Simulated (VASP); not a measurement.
A cell of Dy (hcp) near equilibrium:

```xyz
2
Lattice="1.8149 -3.1436 0.0000 1.8149 3.1436 0.0000 0.0000 0.0000 5.5908" Properties=species:S:1:pos:R:3 pbc="T T T"
Dy     1.8149     1.0479     1.3977
Dy     1.8149    -1.0479     4.1931
```

Method: PBE GGA, VASP's PBE PAW potentials (set 64) (plane waves; VASP).

The 4f electrons are frozen in the core of the lanthanide potential, so the 4f levels and their magnetism are missing.

```
run               ΔE (meV/atom)    σxx    σyy    σzz  largest shear component, with its sign (GPa)  largest force (eV/Å)
----------------  -------------  -----  -----  -----  --------------------------------------------  --------------------
as it is                    0.0   0.08   0.08   0.11                                          0.00                 0.000
after one change            0.6  -0.10  -0.73  -0.13                                          0.00                 0.016
```
Stress is in GPa, positive when the cell is compressed.

Question: Which change was made?
A) uniaxial strain of +1.0 % along y
B) biaxial strain of +3.0 % in the xy plane
C) atom 1 (Dy) moved by 0.075 Å along x
D) isotropic strain of +2.0 %

Answer: A, uniaxial strain of +1.0 % along y

The crystal is elemental Dy, a metal, in the hcp structure.
